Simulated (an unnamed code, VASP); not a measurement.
# H23C11 (amorphous polyisobutylene at 580 K) in two plane-wave programs, part 2 of 2

One calculation is typed for both programs; each brings its own data sets. How far apart do they land? Of the first pair: The structure shown is the start of the unnamed-code relaxation below; VASP solves that cell, so the two are compared at the walk's first step.

VASP 6.6.1 and the unnamed code.

So far. Step 3 (VASP: single point, LDA, start cell, pair 1): The run ends at a pressure of 14.46 GPa, with forces up to 1.4 eV/Å.

## 4. Differences

Known differences besides the potentials themselves: the two LDA forms differ slightly; fixed occupations in the unnamed code, narrow Gaussian smearing in VASP; the cutoff is 420 eV in the unnamed code and 520 eV in VASP (PREC = Accurate, projectors in real space); VASP's log shows a relativistic correction to its local exchange, the unnamed code's none. Total energies have different zeros and are not compared.

Forces on 10 of the 136 atoms, those with the largest forces and the largest differences (eV/Å; atoms numbered as in POSCAR):

```
atom        unnamed x, y, z           VASP x, y, z
 H46   0.607, 1.034, -0.634   0.627, 1.066, -0.653
 H53  1.146, -0.334, -0.609  1.186, -0.346, -0.630
 H73    0.732, 0.970, 0.435    0.762, 1.008, 0.453
 H77  0.485, -1.182, -0.420  0.502, -1.224, -0.435
 H95    1.266, 0.434, 0.005    1.309, 0.448, 0.006
 H99   -0.903, 0.403, 0.909   -0.932, 0.415, 0.938
H101  -0.597, 0.236, -1.194  -0.618, 0.244, -1.237
H103    0.964, 0.878, 0.038    1.003, 0.913, 0.040
H105    0.885, 0.993, 0.204    0.914, 1.025, 0.211
H127  -0.268, -1.257, 0.106  -0.278, -1.307, 0.110
```

The forces differ by 23 meV/Å r.m.s., which is 3.5 % of the r.m.s. force of 0.650 eV/Å (both taken over all components).

## 5. The unnamed code: relaxation, LDA

This run makes the geometry at which the two programs are then compared.

The structure compared here is the end of the unnamed-code relaxation.

This is the run of step 2 again, met here at its other cell.

## 6. VASP: single point, LDA, relaxed atoms in a fixed cell, pair 2

The same cell, functional (in two slightly different forms) and mesh now go to VASP, with its own data sets.

Contents of INCAR:

```
SYSTEM = H23C11
PREC = Accurate
ENCUT = 600
EDIFF = 1E-06
NELM = 120
ISMEAR = 0
SIGMA = 0.01
LREAL = Auto
ALGO = Normal
GGA = CA
NBANDS = 229
LORBIT = 11
LWAVE = .FALSE.
LCHARG = .FALSE.
ISIF = 2
LASPH = .TRUE.
GGA_COMPAT = .FALSE.
EFERMI = MIDGAP
```

Contents of POSCAR:

```
H23C11
1.0
    9.5727000000     -0.0707800000      0.3653100000
   -0.0707800000     10.2126100000     -0.3941200000
    0.3653100000     -0.3941200000      9.8576100000
C H
44 92
Direct
    0.7947700000      0.5543400000      0.4843700000
    0.8767700000      0.5015300000      0.5919500000
    0.8101700000      0.3884400000      0.6668600000
    0.9132200000      0.3549600000      0.7669400000
    0.7924900000      0.2740700000      0.5632300000
    0.6684500000      0.4340000000      0.7345200000
    0.5853200000      0.3615900000      0.8466100000
    0.5820300000      0.2140900000      0.8167400000
    0.6485500000      0.3947700000      0.9818600000
    0.4385100000      0.4206900000      0.8517200000
    0.3034300000      0.3666000000      0.9221600000
    0.1990500000      0.4756700000      0.9153300000
    0.2526600000      0.2453300000      0.8399000000
    0.3255900000      0.3413100000      0.0692300000
    0.2054100000      0.3175000000      0.1769100000
    0.1254400000      0.4418700000      0.2244800000
    0.1009800000      0.2148900000      0.1265400000
    0.2690300000      0.2597900000      0.2971300000
    0.3574600000      0.3394200000      0.3979400000
    0.4240400000      0.2401400000      0.4784300000
    0.2673900000      0.4268300000      0.4992200000
    0.4743600000      0.4213300000      0.3347500000
    0.7207000000      0.0038700000      0.4069700000
    0.8005800000      0.9444300000      0.2814000000
    0.7380800000      0.9748500000      0.1503500000
    0.7085700000      0.1207300000      0.1524600000
    0.5991500000      0.9031700000      0.1357500000
    0.8407300000      0.9475000000      0.0260000000
    0.9102900000      0.8158000000      0.9846900000
    0.0196500000      0.7857100000      0.0812100000
[... 100 atom lines left out ...]
    0.4344400000      0.6661900000      0.4386200000
    0.4458100000      0.8327600000      0.3972500000
    0.5857700000      0.7625800000      0.4739200000
    0.4064800000      0.7402200000      0.8174700000
    0.5694200000      0.7207400000      0.7177800000
    0.4263500000      0.6135600000      0.6840300000
```

Contents of KPOINTS:

```
Automatic mesh
0
Gamma
1 1 1
0 0 0
```

Potentials, in the order of the species: C and H (LDA family, release 64).

Command:

```sh
$ export OMP_NUM_THREADS=3
$ mpirun -np 1 vasp_gam
```

Numbers of over 12 decimals in the logs are rounded to 6 here.

What it wrote:

```text
[... set-up lines as in an earlier step ...]
 entering main loop
       N       E                     dE             d eps       ncg     rms          rms(c)
DAV:   1     0.148199344796E+04    0.14820E+04   -0.14853E+05   466   0.122E+03
DAV:   2    -0.682429919254E+03   -0.21644E+04   -0.20403E+04   567   0.261E+02
DAV:   3    -0.861374618817E+03   -0.17894E+03   -0.17720E+03   596   0.736E+01
DAV:   4    -0.865627618918E+03   -0.42530E+01   -0.42407E+01   572   0.129E+01
[...]
DAV:  16    -0.783243236454E+03    0.18824E-06   -0.19339E-05   548   0.152E-02    0.806E-03
DAV:  17    -0.783243236670E+03   -0.21583E-06   -0.10760E-05   596   0.998E-03    0.487E-03
DAV:  18    -0.783243237156E+03   -0.48665E-06   -0.66043E-06   572   0.606E-03
   1 F= -.78324324E+03 E0= -.78324324E+03  d E =0.000000E+00
```

Parts of OUTCAR (step 6):

```text
  FREE ENERGIE OF THE ION-ELECTRON SYSTEM (eV)
  ---------------------------------------------------
  free  energy   TOTEN  =      -783.2432371563 eV

  energy  without entropy=     -783.2432371563  energy(sigma->0) =     -783.24323716
```

The run ends at a pressure of 1.45 GPa, with forces up to 0.052 eV/Å.

## 7. Differences

What differs besides the data sets and the points named for the pairs above, as far as they apply: the cutoff is 420 eV in the unnamed code and 600 eV in VASP (PREC = Accurate, projectors in real space). Total energies have different zeros and are not compared.

The two programs side by side:

```
              quantity  unnamed  VASP  difference
        pressure (GPa)    1.28   1.45       -0.17
gap on the k mesh (eV)   5.089  5.089       0.000
```

Forces on 9 of the 136 atoms, those with the largest forces and the largest differences (eV/Å; atoms numbered as in POSCAR):

```
atom         unnamed x, y, z            VASP x, y, z
 H48   0.001, -0.006, -0.004     0.012, 0.027, 0.028
 H56   0.000, -0.001, -0.003   -0.031, 0.004, -0.040
 H71  -0.004, -0.002, -0.004   -0.003, 0.006, -0.050
 H72   -0.001, -0.001, 0.000    0.029, -0.038, 0.001
 H94   -0.006, -0.003, 0.004   -0.001, -0.050, 0.008
H107   -0.001, -0.001, 0.003   -0.014, -0.013, 0.047
H115   -0.004, 0.010, -0.006   -0.021, 0.022, -0.042
H119  -0.001, -0.002, -0.007  -0.006, -0.048, -0.007
H134     0.002, 0.004, 0.003    -0.016, 0.012, 0.045
```

The forces differ by 22 meV/Å r.m.s., where the r.m.s. force is 0.004 eV/Å in the unnamed code and 0.022 eV/Å in VASP: the atoms lie near their places of rest in the unnamed code, so a percentage would say little (all taken over all components). A gap on the mesh is an upper bound, since the band edges may lie between its points.

## 8. Outcome

| Property | Result |
| --- | --- |
| r.m.s. force difference (single point, LDA, start cell, pair 1) | 3.5 % of the r.m.s. force |
| r.m.s. force difference (single point, LDA, relaxed atoms in a fixed cell, pair 2) | 22 meV/Å |

What this shows: The r.m.s. force difference is 22 meV/Å (single point, LDA, relaxed atoms in a fixed cell, pair 2), beyond the 12 meV/Å picked in this series as the mark of a large difference. What causes the difference of the single point, LDA, start cell, pair 1 pair stays open here. What causes the difference of the single point, LDA, relaxed atoms in a fixed cell, pair 2 pair stays open here. Such differences can come from data sets, numerical settings and the points named under the comparisons, not from the functional's error against experiment.

[Lines on the potential files, build, host, timing and source positions are cut from VASP's logs without a mark.]

[Logs are printed without paths, hosts, clocks, repeated set-up lines and the standing remarks that a program may print on its own settings, such as how far it seeks lower states.]

[Hosts, paths, dates, database ids (printed as entryN), source tags and the programs' standing remarks are cut or masked in the printed files.]

[VASP runs that did not converge can be left out without a line of their own.]
